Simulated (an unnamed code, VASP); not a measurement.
## CuSi27C27 (start site: Cu_i (void)): VASP beside the unnamed code

Wanted: the spread between two codes on one cell, functional and k mesh. The cell is taken from a series of runs on this material, whose earlier steps may have relaxed, scaled, displaced or heated it; both programs get it as it stands.

Main program and level: unnamed code; plane waves, with VASP 6.6.1 beside it; r2SCAN.

## 1. The structure

The cell holds 55 atoms: 27 Si, 27 C and 1 Cu. Its edges and angles: a = 9.242 Å, b = 9.242 Å, c = 9.242 Å, α = 60.0°, β = 60.0°, γ = 60.0°. It derives from SiC (SiC (F-43m)). Nearest the centre at fractional (0.250, 0.250, 0.917): Cu55 at 0.01 Å, Si10 at 2.06 Å, Si13 at 2.06 Å, Si4 at 2.07 Å, Si15 at 2.07 Å, C37 at 2.20 Å, C28 at 2.21 Å, C39 at 2.21 Å. The cell carries charge +1.

Structure file:

```
Si C Cu
1.0
     0.00000    6.53489    6.53489
     6.53489    0.00000    6.53489
     6.53489    6.53489    0.00000
Si C Cu
27 27 1
Direct
  0.99894 0.00023 0.99876
  0.99895 0.00024 0.33415
  0.99944 0.00079 0.66593
  0.97574 0.34202 0.00718
  0.99892 0.33362 0.33415
  0.99895 0.33360 0.66538
  0.99892 0.66901 0.99876
  0.99914 0.66755 0.33270
  0.99895 0.66901 0.66538
  0.34073 0.97675 0.00730
  0.33230 0.00024 0.33414
  0.33231 0.00024 0.66538
  0.34068 0.34211 0.00725
  0.33155 0.33281 0.33382
  0.34077 0.34216 0.64188
  0.33155 0.66868 0.99796
  0.33156 0.66869 0.33383
  0.33230 0.66901 0.66538
  0.66765 0.00025 0.99877
  0.66626 0.00042 0.33270
  0.66767 0.00025 0.66540
  0.66745 0.33281 0.99796
  0.66746 0.33282 0.33380
  0.66766 0.33363 0.66539
  0.66746 0.66865 0.99797
  0.66625 0.66755 0.33270
  0.66627 0.66755 0.66557
  0.08038 0.08150 0.08510
  0.08279 0.08409 0.41601
  0.08280 0.08407 0.74922
  0.08037 0.41995 0.08509
  0.08298 0.41750 0.41580
  0.08040 0.41995 0.74665
  0.08298 0.75065 0.08265
  0.08299 0.75067 0.41581
  0.08279 0.75087 0.74923
  0.41862 0.08159 0.08511
  0.41624 0.08423 0.41580
  0.41865 0.08157 0.74673
  0.41959 0.42083 0.08596
  0.41962 0.42085 0.40559
  0.41863 0.41998 0.74674
  0.41962 0.74045 0.08599
  0.41623 0.75067 0.41581
  0.41624 0.75066 0.74938
  0.74939 0.08423 0.08265
  0.74940 0.08424 0.41582
  0.74954 0.08409 0.74924
  0.73942 0.42078 0.08592
  0.74938 0.41750 0.41581
  0.74940 0.41751 0.74937
  0.74938 0.75067 0.08265
  0.74951 0.75077 0.41592
  0.74941 0.75067 0.74939
  0.24975 0.25061 0.91571
```

## 2. The unnamed code: single point, r2SCAN

The unnamed code runs on its PAW soft_1 files.

A single point takes one fixed geometry, so differences don't come from the geometry; what else differs is listed under the comparison.

Contents of input.yaml:

```yaml
crystal:
  checkpoint: "../qp1.relax.run"
  host: checkpoint
total_charge: 1
basis:
  ecutwfc: 500
  xc_grid: 2
hamiltonian:
  xc: r2scan
  pseudopotentials: { kind: paw, paw: { folder: soft_1 } }
kpoints:
  mp_grid: { grid: [2, 2, 2], shift: [0.5, 0.5, 0.5] }
scf:
  occupations: { method: fixed }
  max_iter: 60
output:
  forces: true
  eigenvalues: true
  charged_corrections:
    epsilon: 7.06
    static_epsilon: 10.43
    defect_position: [0.25, 0.25, 0.916667]
  eigenstates: { localisation: true }
  populations: true
  band_densities: [{ bands: [v1, v1] }, { bands: [c1, c1] }]
  write_density: true
  write_potential: true
  volumetric_format: npy
  elf: true
checkpoint:
  read: "../qp1.relax.run"
  write: "../qp1.point.run"
  compress: false
  write_wavefunctions: false
  write_every: 100000
```

Run with:

```
$ dft run input.yaml --threads 4 --pin off --max-ram 7536MiB --backend cpu --events-out ev --progress --plain --runs-dir out
```

Numbers of over 12 decimals in the logs are rounded to 6 here.

Output:

```text
crystal.checkpoint: the structure is that of <dir>, a `relax` run, at its step 6: its result, under r2scan at a charge of 1 e; 55 atoms read, 0 with a starting moment; crystal.structure_sha256 for this input is
Engine: dft, aarch64-unknown-linux-gnu
Pseudopotentials: kind: paw
Pseudopotential: Si, paw, valence charge 4, recommended cutoff 500 eV (meta_gga), soft_1/Si.paw
Pseudopotential: C, paw, valence charge 4, recommended cutoff 500 eV (meta_gga), soft_1/C.paw
Pseudopotential: Cu, paw, valence charge 19, recommended cutoff 500 eV (meta_gga), soft_1/Cu.paw
Functional definition: r2SCAN
  parameter k0 = 0.174
  parameter k1 = 0.065
  parameter a1 = 4.9479
  exchange = r2scan_x(k0 = k0, k1 = k1, a1 = a1)
  correlation = r2scan_c
Crystal: 55 atoms, lattice volume = 558.142 Å³
Basis set: ecut = 500 eV, 14163 PW (Γ), exchange–correlation on 144×144×144 points (8 copies of the dense FFT grid, shifted against one another)
Bands: 172, of which v1, the nominal top of the filled ones, is band 117 counted from 1 (116 counted from 0)
Symmetry: 1 space group operations
Space group: P1 (ITA 1), of the structure as read, at distance tolerance 8.2e-5 Å
k-points: 4 of 8 (time reversal used)
Non-local potential: Si, projectors of the file, l = 0: 2, l = 1: 2, l = 2: 1
Non-local potential: C, projectors of the file, l = 0: 2, l = 1: 2, l = 2: 1
Non-local potential: Cu, projectors of the file, l = 0: 3, l = 1: 2, l = 2: 3, l = 3: 1
PAW form: soft (Blöchl's): semilocal exchange-correlation on the pseudo side does not see the compensation charge
PAW frozen core: Si, regenerated for the run's functional (the file was generated under x = pbe(κ = 0.804, μ = 0.219515), c = pbe(β = 0.066725))
PAW frozen core: C, regenerated for the run's functional (the file was generated under x = pbe(κ = 0.804, μ = 0.219515), c = pbe(β = 0.066725))
PAW frozen core: Cu, regenerated for the run's functional (the file was generated under x = pbe(κ = 0.804, μ = 0.219515), c = pbe(β = 0.066725))
PAW one-centre angular grid: Si, 302 points (default); XC on 160 Gauss nodes
PAW one-centre angular grid: C, 302 points (default); XC on 219 of its mesh's 2255 points in the sphere
PAW one-centre angular grid: Cu, 590 points (default); XC on 160 Gauss nodes
Initial density: read from a saved state, or passed on in memory by an earlier SCF of this step, an earlier step, the calling program or the single point that the run made first
Initial wavefunctions: those read from a saved state, or passed on in memory by an earlier step or the calling program
Functional: x = r2scan, c = r2scan; τ floored in thin density (d = 2e-4 eV/Å³)
SCF iter   1: F=—  HF=-30701.727969 eV  |F-HF|=—  |Δ(HF+E_count)|=         —  Δρ=4.84e-6  dr2=8.86e-8  dr2_τ=1.77e-9  ethr=1.20e-10  ⟨swp⟩=3.0  Hψ=1489  notcnv=0
preconditioner: auto → Resta (q_TF=auto, 2.360 Å⁻¹)  ε∞=4.5  [insulator: Δε(μ)=1.852 eV  Ē_g=12.676 eV  n_scr=136 (ndim 8)  ℏωp=23.6 eV  f_vac=0.000  ε∞_Penn≈4.5]
SCF iter   2: F=-30701.727969 eV  HF=-30701.727969 eV  |F-HF|=8.78e-8  |Δ(HF+E_count)|=   1.79e-9  Δρ=4.45e-6  dr2=6.48e-8  dr2_τ=1.42e-9  ethr=3.79e-11  ⟨swp⟩=10.8  Hψ=4359  notcnv=0
SCF 1 converged in 2 iterations: F = -30701.727969 eV  dr2 = 6.48e-8
  greatest PAW one-centre occupation: 1.002 electrons in one spin orbital (limit 2), on the Cu atom at site 54 (counted from 0), in its partial waves of l = 0
SCF converged after 2 iterations
Free energy (F): -30701.727969 eV
Harris-Foulkes:  -30701.727969 eV  (|F-HF|=8.78e-8)
Internal energy: -30701.727969 eV  (E = F + TS)
E sigma→0 (E₀):  -30701.727969 eV
Fermi energy:    10.052357 eV
--- Per-component energies (eV) ---
  E_band       = 237.719705
  E_kinetic    = 3876.380308
  E_local      = -10386.379924  (includes V_loc(G=0)·N_el)
  E_nonlocal   = 2097.117771
  E_hartree    = 4408.635489
  E_xc         = -2797.736444
  E_vxc        = -3267.293437  (∫ρ·V_xc dr)
  E_paw        = -18577.281450  (= ΣΔE_a)
  E_vpaw       = -1053.053084  (= ΣTr[D̂ρ^β])
  E_aug_tail   = 0.000842  (compensation charges beyond the density's cutoff)
  E_vtau       = 153.647609  (kinetic-family band-sum trace: ∫τ·v_τ [+ j·A + Jᵃ·Aᵃ] dr)
  E_ewald      = -9319.430867
  E_core_change = -3.033695  (= ΣΔE_core)
  E_smearing   = -0.000000  (= −TS)
  E_closure    = -0.000000  (closes the sum)
  E_deformation_potential = 18.549645  (in the stress; not in F)
  Σ components = -30701.727969   (vs F -30701.727969, Δ=0.00e0)
--- Forces (eV/Å), atoms counted from 1 ---
  atom   1  Si    -0.00521070     0.00101839    -0.00036615
  atom   2  C      0.00629072    -0.00552333    -0.00033763
  atom   3  Si    -0.00621699    -0.00104581    -0.00088392
  atom   4  C      0.00455318     0.00102440     0.00021701
  atom   5  Si    -0.00567185    -0.00070909    -0.00153251
  atom   6  C      0.00627422     0.00131826     0.00137444
[...]
atom  55  Cu     0.00725392     0.00483279     0.00360267
  max |Σ_I F_I| component: 4.97e-3 eV/Å
--- Charged-cell corrections in eV (Makov–Payne, q = +1.000 e, ε = 7.060 of the electrons, 10.430 with the ions) ---
  F (periodic)     = -30701.727969  (uncorrected; the corrections below are reported, never added to it)
  E_corr1          = +0.357746  (monopole, q²α_M/2εL)
  F Makov-Payne    = n/a  (the rows are of the electrons' constant alone; dft place-levels tells what screens the charge)
  no potential alignment in this run, which stands beside a crystal: run the host's input off dft write-host-input, and read the two finished runs by dft place-levels (neither reads a slab, a wire or a sheet, whose cell leaves a vacuum)
--- Band table (eV) ---
  k-point 0: bands = [... 113 lower, 9.6302, 9.6315, 9.9883, 9.9894, 12.5130, 12.5137, 12.5895, 13.2915, ... 51 higher]
  k-point 1: bands = [... 113 lower, 9.1976, 9.4126, 9.6539, 10.0519, 11.9042, 13.1598, 13.1738, 13.6913, ... 51 higher]
  k-point 2: bands = [... 113 lower, 9.1976, 9.4126, 9.6542, 10.0515, 11.9042, 13.1597, 13.1738, 13.6913, ... 51 higher]
  k-point 3: bands = [... 113 lower, 9.1976, 9.4135, 9.6540, 10.0524, 11.9042, 13.1598, 13.1736, 13.6908, ... 51 higher]
--- Löwdin populations: 55 sites ---
  site symbol       q [e]
     0     Si      2.9397
     1      C      4.9549
     2     Si      2.9394
     3      C      4.9664
     4     Si      2.9342
     5      C      4.9663
     6     Si      3.0684
     7      C      4.9548
     8     Si      2.9394
     9      C      4.9656
    10     Si      2.9397
    11      C      4.9549
    12     Si      2.9394
    13      C      4.9656
    14     Si      2.9335
    15      C      4.9657
    16     Si      2.9394
    17      C      4.9664
    18     Si      3.0682
    19      C      4.9550
    20     Si      2.9394
    21      C      4.9656
    22     Si      2.9397
    23      C      4.9551
[...]
47      C      4.9656
    48     Si      2.9121
    49      C      4.9657
    50     Si      2.9335
    51      C      4.9614
    52     Si      2.9335
    53      C      4.9657
    54     Cu     17.9781
  spilling = 0.009776 (of n_electrons = 234.000000)
--- Band densities, each state counted as filled ---
  window                                       electrons  max residual (eV)  cut levels
  bands: [v1, v1]                               2.000000             1.6e-9           0
  bands: [c1, c1]                               2.000000             1.2e-4           1
```

Run time: 31 s. Hardware: 4 threads of Arm Neoverse V1, shared host; peak memory 2.5 GiB.

## 3. VASP: single point, r2SCAN

The same cell, functional and mesh now go to VASP, with its own data sets.

Lines of VASP's logs that name or quote its potential files are left out.

Contents of INCAR:

```
SYSTEM = CuSi27C27
PREC = Accurate
ENCUT = 580
EDIFF = 1E-06
NELM = 120
ISMEAR = 0
SIGMA = 0.01
LREAL = Auto
ALGO = Normal
METAGGA = R2SCAN
LASPH = .TRUE.
NELECT = 226
NBANDS = 152
LORBIT = 11
LWAVE = .FALSE.
LCHARG = .FALSE.
ISIF = 2
ISYM = 0
GGA_COMPAT = .FALSE.
EFERMI = MIDGAP
LMIXTAU = .TRUE.
KPAR = 4
```

Contents of POSCAR:

```
CuSi27C27
1.0
    0.0000000000      6.5348887282      6.5348887282
    6.5348887282      0.0000000000      6.5348887282
    6.5348887282      6.5348887282      0.0000000000
Si C Cu
27 27 1
Direct
    0.9989361506      0.0002339168      0.9987555290
    0.9989459604      0.0002367625      0.3341532010
    0.9994354261      0.0007908941      0.6659287497
    0.9757372907      0.3420189796      0.0071768455
    0.9989242127      0.3336221102      0.3341465711
    0.9989502628      0.3336042230      0.6653791789
    0.9989230704      0.6690075435      0.9987643192
    0.9991371821      0.6675509837      0.3327024208
    0.9989546503      0.6690075302      0.6653816506
    0.3407330617      0.9767536163      0.0073023542
    0.3322965506      0.0002363541      0.3341429560
    0.3323068508      0.0002399948      0.6653848417
    0.3406758516      0.3421056842      0.0072516207
    0.3315489142      0.3328138947      0.3338166630
    0.3407744423      0.3421578868      0.6418795907
    0.3315500202      0.6686779921      0.9979585860
    0.3315604723      0.6686903604      0.3338314583
    0.3322954116      0.6690124936      0.6653776965
    0.6676487134      0.0002488233      0.9987697788
    0.6662613070      0.0004218493      0.3327014700
    0.6676667303      0.0002497100      0.6654027924
    0.6674452852      0.3328147717      0.9979604797
    0.6674597877      0.3328235684      0.3337968652
    0.6676607168      0.3336258141      0.6653918713
    0.6674634425      0.6686502861      0.9979720306
    0.6662529767      0.6675539715      0.3326984923
    0.6662668969      0.6675537418      0.6655694150
    0.0803820923      0.0815014453      0.0851039807
    0.0827933286      0.0840920410      0.4160091972
    0.0827986932      0.0840715826      0.7492208110
    0.0803680249      0.4199517224      0.0850918131
    0.0829843200      0.4175019418      0.4158010271
    0.0804025057      0.4199524349      0.7466469708
    0.0829800004      0.7506542770      0.0826544856
    0.0829911383      0.7506668484      0.4158135340
    0.0827933288      0.7508712426      0.7492348956
    0.4186209029      0.0815913754      0.0851130970
    0.4162372349      0.0842303713      0.4158031287
    0.4186526678      0.0815736772      0.7467344603
    0.4195941395      0.4208271744      0.0859649917
    0.4196153415      0.4208454508      0.4055854426
    0.4186328474      0.4199832813      0.7467362274
    0.4196233423      0.7404456949      0.0859874168
    0.4162291354      0.7506662116      0.4158068059
    0.4162404965      0.7506619834      0.7493750385
    0.7493864718      0.0842293697      0.0826531222
    0.7494036571      0.0842411915      0.4158236119
    0.7495381392      0.0840944946      0.7492412458
    0.7394178671      0.4207755108      0.0859240543
    0.7493827134      0.4175049222      0.4158109630
    0.7493991902      0.4175052558      0.7493747514
    0.7493819081      0.7506675687      0.0826511878
    0.7495093251      0.7507687176      0.4159174487
    0.7494116412      0.7506691728      0.7493916992
    0.2497493634      0.2506114669      0.9157125347
```

Contents of KPOINTS:

```
Points of the shifted mesh
8
Reciprocal
 0.2500000000  0.2500000000  0.2500000000 1
 0.2500000000  0.2500000000  0.7500000000 1
 0.2500000000  0.7500000000  0.2500000000 1
 0.2500000000  0.7500000000  0.7500000000 1
 0.7500000000  0.2500000000  0.2500000000 1
 0.7500000000  0.2500000000  0.7500000000 1
 0.7500000000  0.7500000000  0.2500000000 1
 0.7500000000  0.7500000000  0.7500000000 1
```

PAW data sets: Si, C and Cu (PBE family, release 64).

Run with:

```
$ mpirun -np 8 vasp_std
```

Output:

```text
[banner, memory and clock lines left out]
running    8 mpi-ranks, on    1 nodes
[...]
|                                                                             |
|           W    W    AA    RRRRR   N    N  II  N    N   GGGG   !!!           |
|           W    W   A  A   R    R  NN   N  II  NN   N  G    G  !!!           |
|           W    W  A    A  R    R  N N  N  II  N N  N  G       !!!           |
|           W WW W  AAAAAA  RRRRR   N  N N  II  N  N N  G  GGG   !            |
|           WW  WW  A    A  R   R   N   NN  II  N   NN  G    G                |
|           W    W  A    A  R    R  N    N  II  N    N   GGGG   !!!           |
|                                                                             |
|     For optimal performance we recommend to set                             |
|       NCORE = 2 up to number-of-cores-per-socket                            |
|     NCORE specifies how many cores store one orbital (NPAR=cpu/NCORE).      |
|     This setting can greatly improve the performance of VASP for DFT.       |
[...]
DAV:   5    -0.618517559813E+03   -0.14225E+00   -0.14194E+00  2936   0.289E+00BRMIX: very serious problems
 the old and the new charge density differ
 old charge density:   227.00000 new  226.00000
BRMIX: very serious problems
 the old and the new charge density differ
 old charge density:   227.00000 new  226.00000
BRMIX: very serious problems
 the old and the new charge density differ
 old charge density:   227.00000 new  226.00000
BRMIX: very serious problems
 the old and the new charge density differ
 old charge density:   227.00000 new  226.00000
    0.492E+01
DAV:   6    -0.556730794766E+03    0.61787E+02   -0.18277E+02  3544   0.767E+01    0.284E+01
DAV:   7    -0.533592185885E+03    0.23139E+02   -0.49366E+01  3672   0.112E+02    0.164E+01
DAV:   8    -0.535310072458E+03   -0.17179E+01   -0.12294E+01  4072   0.400E+01    0.672E+00
DAV:   9    -0.534877574856E+03    0.43250E+00   -0.35082E+00  3824   0.136E+01    0.261E+00
[...]
DAV:  18    -0.535693670259E+03   -0.26560E-05   -0.12111E-05  3696   0.406E-02    0.288E-03
DAV:  19    -0.535693674691E+03   -0.44318E-05   -0.39957E-06  2464   0.712E-03    0.294E-03
DAV:  20    -0.535693674548E+03    0.14254E-06   -0.22505E-07  1448   0.228E-03
   1 F= -.53569367E+03 E0= -.53569367E+03  d E =0.000000E+00
```

OUTCAR, selected parts (step 3):

```text
  Total        3.8450836      3.8475573      3.8420868     -0.3569350     -0.3701141     -0.3540765
  in kB       11.0375271     11.0446280     11.0289246     -1.0246019     -1.0624332     -1.0163965
  external PRESSURE =      11.0370266 kB  Pullay stress =       0.0000000 kB

 POSITION                                       TOTAL-FORCE (eV/Angst)
 -----------------------------------------------------------------------------------
      6.52828     13.05469      6.52947        -0.004752     -0.001250     -0.001078
      2.18520      8.71165      6.52955        -0.009104     -0.005916     -0.000792
      4.35694     10.88297      6.53637        -0.003861     -0.000349     -0.002383
      2.28196      6.42323      8.61139         0.008297     -0.021593     -0.016493
      4.36379      8.71147      8.70804        -0.006430     -0.002407      0.000438
      6.52825     10.87621      8.70810        -0.001626      0.000888     -0.000129
     10.89870     13.05466     10.89974        -0.003709     -0.000007     -0.000886
      6.53654      8.70342     10.89162        -0.003430     -0.002955      0.002055
      8.72008     10.87625     10.89995        -0.008715     -0.001502     -0.006431
      6.43070      2.27437      8.60963        -0.026184      0.013463     -0.013756
      2.18513      4.35511      2.17307        -0.007223     -0.002077      0.000862
      4.34978      6.51980      2.17316        -0.003300      0.001193     -0.004071
      2.28301      2.27367      4.46190         0.007941      0.013844      0.014243
      4.35636      4.34809      4.34154        -0.003188      0.001289      0.006753
[...]
-----------------------------------------------------------------------------------
    total drift:                               -0.002763      0.008233      0.017596

  FREE ENERGIE OF THE ION-ELECTRON SYSTEM (eV)
  ---------------------------------------------------
  free  energy   TOTEN  =      -535.6936745484 eV

  energy  without entropy=     -535.6936745484  energy(sigma->0) =     -535.69367455

[... 1 further part left out ...]
```

The run ends at a pressure of 1.10 GPa, with forces up to 0.033 eV/Å.

## 4. Comparison

Known differences besides the potentials themselves: VASP keeps PBE cores, the unnamed code makes them for the functional; fixed occupations in the unnamed code, narrow Gaussian smearing in VASP; the cutoff is 500 eV in the unnamed code and 580 eV in VASP (PREC = Accurate, projectors in real space). Total energies have different zeros and are not compared.

The two programs side by side:

| quantity | unnamed code | VASP | difference |
| --- | --- | --- | --- |
| gap on the k mesh (eV) | 1.852 | 1.861 | -0.010 |

The largest component of a force difference here is 27 meV/Å. A gap on the mesh is an upper bound, since the band edges may lie between its points. The cell carries a charge of +1 e against a uniform background, so its pressure also hangs on how the neutralising background is counted, and in a defect's cell a gap may be the spacing between its levels.

## 5. Results

```
difference in gap on the k mesh (single point, r2SCAN) : -0.0095 eV
r.m.s. force difference (single point, r2SCAN)         : 6.7 meV/Å
```

The r.m.s. force difference is 6.7 meV/Å (single point, r2SCAN), within the 12 meV/Å picked in this series as the mark of a large difference. The data sets hold unlike numbers of valence electrons (234 in the unnamed code and 226 in VASP), so part of the differences may come from the potentials. Such differences can come from data sets, numerical settings and the points named under the comparisons, not from the functional's error against experiment.

[Lines on the potential files, build, host, timing and source positions are cut from VASP's logs without a mark.]

[Logs are printed without paths, hosts, clocks, repeated set-up lines and the standing remarks that a program may print on its own settings, such as how far it seeks lower states.]

[Hosts, paths, dates, database ids (printed as entryN), source tags and the programs' standing remarks are cut or masked in the printed files.]

[VASP runs that did not converge can be left out without a line of their own.]
